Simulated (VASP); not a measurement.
All values below come from PBE GGA, VASP's PBE PAW potentials (set 64) (plane waves; VASP 6.6.1).

VASP input:

**KPOINTS**
```
Automatic mesh
0
Gamma
4 5 1
0 0 0
```

**POSCAR**
```
InAs(110) slab
1.0
  6.1897182090   0.0000000000   0.0000000000
  0.0000000000   4.3767916232   0.0000000000
  0.0000000000   0.0000000000  32.8282511686
In As
8 8
Cartesian
  5.8404950826   0.0000000000  23.5972425682
  3.2025838974   2.1883958116  22.0162624672
  0.0642650489   0.0000000000  19.6533299359
  3.1577262198   2.1883958116  17.5476332187
  0.0628671153   0.0000000000  15.2806179499
  3.1591241534   2.1883958116  13.1749212327
  0.1077247929   0.0000000000  10.8119887014
  2.7456359781   2.1883958116   9.2310086004
  1.6454252075   0.0000000000  21.8522426004
  4.5418676508   2.1883958116  24.3561561581
  1.6139514170   0.0000000000  17.4747005774
  4.6925583127   2.1883958116  19.7454632041
  1.5976992082   0.0000000000  13.0827879645
  4.7088105215   2.1883958116  15.3535505912
  1.4470085463   0.0000000000   8.4720950105
  4.7402843120   2.1883958116  10.9760085682
```

INCAR:
```
SYSTEM = InAs(110) slab
PREC = Normal
ENCUT = 400
EDIFF = 1E-6
NELM = 100
ALGO = Normal
LREAL = .FALSE.
LASPH = .TRUE.
ISMEAR = 0
SIGMA = 0.05
GGA = PE
LMAXMIX = 4
LWAVE = .FALSE.
LCHARG = .FALSE.
NELMIN = 4
LDIPOL = .TRUE.
IDIPOL = 3
DIPOL = 0.5 0.5 0.5
LVHAR = .TRUE.
LORBIT = 11
```

POTCAR, in this order: In_d As (PBE.64 set). Program: vasp_std. Read from the step before: WAVECAR.

The resulting files:

**OUTCAR**
```
 ion  position               nearest neighbor table
   1  0.944  0.000  0.719-   9 2.65  10 2.66  10 2.66   2 3.77   2 3.77   3 3.97
   2  0.517  0.500  0.671-   9 2.69   9 2.69  10 2.70  12 2.72   1 3.77   1 3.77
   3  0.010  0.000  0.599-  11 2.67  12 2.69  12 2.69   9 2.71   1 3.97
   4  0.510  0.500  0.535-  11 2.68  11 2.68  12 2.68  14 2.69
   5  0.010  0.000  0.465-  14 2.68  14 2.68  13 2.68  11 2.69
   6  0.510  0.500  0.401-  14 2.67  13 2.69  13 2.69  16 2.71   8 3.97
   7  0.017  0.000  0.329-  16 2.69  16 2.69  15 2.70  13 2.72   8 3.77   8 3.77
   8  0.444  0.500  0.281-  16 2.65  15 2.66  15 2.66   7 3.77   7 3.77   6 3.97
   9  0.266  0.000  0.666-   1 2.65   2 2.69   2 2.69   3 2.71
  10  0.734  0.500  0.742-   1 2.66   1 2.66   2 2.70
  11  0.261  0.000  0.532-   3 2.67   4 2.68   4 2.68   5 2.69
  12  0.758  0.500  0.601-   4 2.68   3 2.69   3 2.69   2 2.72
  13  0.258  0.000  0.399-   5 2.68   6 2.69   6 2.69   7 2.72
  14  0.761  0.500  0.468-   6 2.67   5 2.68   5 2.68   4 2.69
  15  0.234  0.000  0.258-   8 2.66   8 2.66   7 2.70
  16  0.766  0.500  0.334-   8 2.65   7 2.69   7 2.69   6 2.71
  LATTYP: Found a simple orthorhombic cell.
 ALAT       =     4.3767916232
 B/A-ratio  =     1.4142135934
 C/A-ratio  =     7.5005286965
 Subroutine PRICEL returns:
 Original cell was already a primitive cell.
 Subroutine GETGRP returns: Found  4 space group operations
The static configuration has the point symmetry C_1h.
 The point group associated with its full space group is C_2v.
The dynamic configuration has the point symmetry C_1h.
 Subroutine INISYM returns: Found  4 space group operations
 Subroutine IBZKPT returns following result:
 Found      9 irreducible k-points:

 Following reciprocal coordinates:
            Coordinates               Weight
  0.000000  0.000000  0.000000      1.000000
  0.250000  0.000000  0.000000      2.000000
  0.500000  0.000000  0.000000      1.000000
  0.000000  0.200000  0.000000      2.000000
  0.250000  0.200000  0.000000      4.000000
  0.500000  0.200000  0.000000      2.000000
  0.000000  0.400000  0.000000      2.000000
  0.250000  0.400000  0.000000      4.000000
  0.500000  0.400000  0.000000      2.000000
   k-points           NKPTS =      9   k-points in BZ     NKDIM =      9   number of bands    NBANDS=     86
   number of dos      NEDOS =    301   number of ions     NIONS =     16
   total plane-waves  NPLWV = 116640
   dimension x,y,z NGX =    30 NGY =   24 NGZ =  162
   dimension x,y,z NGXF=    60 NGYF=   48 NGZF=  324
   ions per type =               8   8
   PREC   = normal    normal or accurate (medium, high low for compatibility)
   ISTART =      1    job   : 0-new  1-cont  2-samecut
   ICHARG =      0    charge: 1-file 2-atom 10-const
   ISPIN  =      1    spin polarized calculation?
   LNONCOLLINEAR =      F non collinear calculations
   LSORBIT =      F    spin-orbit coupling
   INIWAV =      1    electr: 0-lowe 1-rand  2-diag
   ENCUT  =  400.0 eV  29.40 Ry    5.42 a.u.  10.09  7.14 53.53*2*pi/ulx,y,z
   NELM   =    100;   NELMIN=  4; NELMDL=  0     # of ELM steps
   EDIFF  = 0.1E-05   stopping-criterion for ELM
   LREAL  =      F    real-space projection
   NLSPLINE    = F    spline interpolate recip. space projectors
   LMAXMIX     =    4 max onsite mixed and CHGCAR
   VOSKOWN=      0    Vosko Wilk Nusair interpolation
   EDIFFG = 0.1E-04   stopping-criterion for IOM
   NSW    =      0    number of steps for IOM
   NBLOCK =      1;   KBLOCK =      1    inner block; outer block
   IBRION =     -1    ionic relax: 0-MD 1-quasi-New 2-CG
   NFREE  =      0    steps in history (QN), initial steepest desc. (CG)
   ISIF   =      2    stress and relaxation
   ISYM   =      2    0-nonsym 1-usesym 2-fastsym
   TEIN   =    0.0    initial temperature
   TEBEG  =    0.0;   TEEND  =   0.0 temperature during run
   SMASS  =  -3.00    Nose mass-parameter (am)
   PSTRESS=    0.0 pullay stress
   NELECT =     144.0000    total number of electrons
   EFERMI =   0.00;   METHOD = LEGACY
...
```

**OSZICAR**
```
       N       E                     dE             d eps       ncg     rms          rms(c)
DAV:   1    -0.601775811529E+02   -0.60178E+02   -0.83684E-05  2060   0.113E-01    0.962E-03
DAV:   2    -0.601775729718E+02    0.81811E-05   -0.28874E-05  1938   0.877E-02    0.770E-03
DAV:   3    -0.601775718842E+02    0.10876E-05   -0.81082E-06  1746   0.169E-02    0.594E-03
DAV:   4    -0.601775714131E+02    0.47106E-06   -0.98546E-07   934   0.871E-03
   1 F= -.60177571E+02 E0= -.60177571E+02  d E =-.174936E-06
```

OUTCAR:
```
------------------------ aborting loop because EDIFF is reached ----------------------------------------
  FORCE on cell =-STRESS in cart. coord.  units (eV):
  Direction    XX          YY          ZZ          XY          YZ          ZX
  --------------------------------------------------------------------------------------
  Total       -1.5123930     -2.0333753     -0.7287994      0.0000000      0.0000000      0.0000000
  in kB       -2.7245875     -3.6631409     -1.3129376      0.0000000      0.0000000      0.0000000
  external PRESSURE =      -2.5668887 kB  Pullay stress =       0.0000000 kB
  volume of cell :      889.35
      direct lattice vectors                 reciprocal lattice vectors
     6.189718209  0.000000000  0.000000000     0.161558243  0.000000000  0.000000000
     0.000000000  4.376791623  0.000000000     0.000000000  0.228477864  0.000000000
     0.000000000  0.000000000 32.828251169     0.000000000  0.000000000  0.030461568
 POSITION                                       TOTAL-FORCE (eV/Angst)
 -----------------------------------------------------------------------------------
      5.84050      0.00000     23.59724        -0.007843      0.000000     -0.013386
      3.20258      2.18840     22.01626        -0.021441      0.000000     -0.004365
      0.06427      0.00000     19.65333         0.004011      0.000000      0.011582
      3.15773      2.18840     17.54763         0.014580      0.000000      0.007915
      0.06287      0.00000     15.28062         0.014580      0.000000     -0.007915
      3.15912      2.18840     13.17492         0.004011      0.000000     -0.011582
      0.10772      0.00000     10.81199        -0.021441      0.000000      0.004365
      2.74564      2.18840      9.23101        -0.007843      0.000000      0.013386
      1.64543      0.00000     21.85224        -0.003782      0.000000     -0.003613
      4.54187      2.18840     24.35616         0.009184      0.000000     -0.027463
      1.61395      0.00000     17.47470        -0.007859      0.000000      0.017179
      4.69256      2.18840     19.74546         0.013152      0.000000      0.008508
      1.59770      0.00000     13.08279         0.013152      0.000000     -0.008508
      4.70881      2.18840     15.35355        -0.007859      0.000000     -0.017179
      1.44701      0.00000      8.47210         0.009184      0.000000      0.027463
      4.74028      2.18840     10.97601        -0.003782      0.000000      0.003613
 -----------------------------------------------------------------------------------
    total drift:                                0.002141      0.000000     -0.000103
  FREE ENERGIE OF THE ION-ELECTRON SYSTEM (eV)
  ---------------------------------------------------
  free  energy   TOTEN  =       -60.1775714131 eV

  energy  without entropy=      -60.1775712382  energy(sigma->0) =      -60.17757133

 total charge

# of ion       s       p       d       tot
------------------------------------------
    1        0.913   0.586   9.866  11.365
    2        0.847   0.660   9.878  11.386
    3        0.850   0.663   9.878  11.391
    4        0.849   0.667   9.880  11.396
    5        0.849   0.667   9.880  11.396
    6        0.850   0.663   9.878  11.391
    7        0.847   0.660   9.878  11.386
    8        0.913   0.586   9.866  11.365
    9        1.228   1.520   0.019   2.767
   10        1.271   1.431   0.017   2.720
   11        1.226   1.526   0.019   2.771
   12        1.227   1.518   0.018   2.763
   13        1.227   1.518   0.018   2.763
   14        1.226   1.526   0.019   2.771
   15        1.271   1.431   0.017   2.720
   16        1.228   1.520   0.019   2.767
--------------------------------------------------
tot         16.822  17.143  79.153 113.118
```
(Selected blocks of OUTCAR.)

The cell is a thin slab with vacuum, built from InAs (zinc blende): (110) face.
